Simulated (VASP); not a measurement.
Method: HSE06 screened hybrid, VASP's PBE PAW potentials (set 64) (plane waves; VASP 6.6.1). For the first row: Settings: 520 eV cut-off, 8×8×8 Γ-centred mesh, Gaussian smearing of 0.050 eV, potentials B As.

```
system             energy (eV/atom)
-----------------  ----------------
BAs (zinc blende)           -6.6449
B atom                      -1.2267
As atom                     -2.8793
```

Atoms are spin-polarised in a large box without symmetry, with the spin fixed by Hund's rule, and may not be in the lowest state of each functional; no zero-point energy is added.

Task: What is the cohesive energy per atom of BAs?

Result: The references average (1×(-1.2267) + 1×(-2.8793))/2 = -2.0530 eV, so the cohesive energy is -2.0530 − (-6.6449) = 4.592 eV/atom.

The crystal's energy is the minimum of an HSE06 equation-of-state fit, at a = 4.771 Å.
